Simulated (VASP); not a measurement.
All values below come from PBE GGA with D3 dispersion (Becke-Johnson damping), VASP's PBE PAW potentials (set 64) (plane waves; VASP).

VASP input:

INCAR:
```
ALGO  =  Normal
EDIFF  =  1E-6
EDIFFG  =  -0.01
ENCUT  =  400
GGA  =  PE
IBRION  =  2
ISIF  =  3
ISMEAR  =  0
IVDW  =  12
LASPH  =  .True.
LCHARG  =  .False.
LMAXMIX  =  4
LREAL  =  .False.
LWAVE  =  .False.
NELM  =  100
NSW  =  60
PREC  =  Accurate
SIGMA  =  0.05
SYSTEM  =  SrTe
```

POSCAR:
```
SrTe
1.0
  0.0000000000   3.3112377860   3.3112377860
  3.3112377860   0.0000000000   3.3112377860
  3.3112377860   3.3112377860   0.0000000000
Sr Te
1 1
Cart
  0.0000000000   0.0000000000   0.0000000000
  3.3112377860   3.3112377860   3.3112377860
```

### KPOINTS
```
Automatic mesh
0
Gamma
6 6 6
0 0 0
```

POTCAR, in this order: Sr_sv Te (PBE.64 set). Program: vasp_std.

Output of the run:

File OSZICAR:
```
       N       E                     dE             d eps       ncg     rms          rms(c)
DAV:   1     0.640159937292E+02    0.64016E+02   -0.60906E+03   384   0.944E+02
DAV:   2    -0.435188859072E+01   -0.68368E+02   -0.63412E+02   452   0.190E+02
DAV:   3    -0.817982721167E+01   -0.38279E+01   -0.38098E+01   536   0.410E+01
DAV:   4    -0.833551031291E+01   -0.15568E+00   -0.15555E+00   588   0.776E+00
DAV:   5    -0.833770887364E+01   -0.21986E-02   -0.21983E-02   520   0.992E-01    0.158E+01
DAV:   6    -0.824536174532E+01    0.92347E-01   -0.17981E-01   472   0.250E+00    0.953E+00
DAV:   7    -0.824941588826E+01   -0.40541E-02   -0.20645E-01   524   0.303E+00    0.885E-01
DAV:   8    -0.824874047236E+01    0.67542E-03   -0.24946E-02   460   0.788E-01    0.282E-01
DAV:   9    -0.824899878012E+01   -0.25831E-03   -0.87647E-04   500   0.240E-01    0.897E-02
DAV:  10    -0.824917462627E+01   -0.17585E-03   -0.14066E-04   468   0.828E-02    0.230E-02
DAV:  11    -0.824919802290E+01   -0.23397E-04   -0.27418E-05   488   0.361E-02    0.218E-02
DAV:  12    -0.824919839408E+01   -0.37118E-06   -0.17448E-06   508   0.768E-03
   1 F= -.89383457E+01 E0= -.89383457E+01  d E =-.893835E+01
```

File OUTCAR:
```
------------------------ aborting loop because EDIFF is reached ----------------------------------------
 Edisp (eV)   -0.68915
  FORCE on cell =-STRESS in cart. coord.  units (eV):
  Direction    XX          YY          ZZ          XY          YZ          ZX
  --------------------------------------------------------------------------------------
  Total       0.00440     0.00440     0.00440     0.00000    -0.00000     0.00000
  in kB       0.09700     0.09700     0.09700     0.00000    -0.00000     0.00000
  external pressure =        0.10 kB  Pullay stress =        0.00 kB
  volume of cell :       72.61
      direct lattice vectors                 reciprocal lattice vectors
     0.000000000  3.311237786  3.311237786    -0.151000934  0.151000934  0.151000934
     3.311237786  0.000000000  3.311237786     0.151000934 -0.151000934  0.151000934
     3.311237786  3.311237786  0.000000000     0.151000934  0.151000934 -0.151000934
 POSITION                                       TOTAL-FORCE (eV/Angst)
 -----------------------------------------------------------------------------------
      0.00000      0.00000      0.00000        -0.000000      0.000000     -0.000000
      3.31124      3.31124      3.31124         0.000000     -0.000000      0.000000
 -----------------------------------------------------------------------------------
    total drift:                                0.000000     -0.000000     -0.000000
  FREE ENERGIE OF THE ION-ELECTRON SYSTEM (eV)
  ---------------------------------------------------
  free  energy   TOTEN  =        -8.9383456764 eV

  energy  without entropy=       -8.9383456764  energy(sigma->0) =       -8.93834568

 reached required accuracy - stopping structural energy minimisation
```
(Selected blocks of OUTCAR.)

The structure comes from a measured SrTe entry (Fm-3m) of the Crystallography Open Database, whose conditions weren't checked. It was relaxed first, which changed the volume by +7 %. The start is the result of an earlier pass.
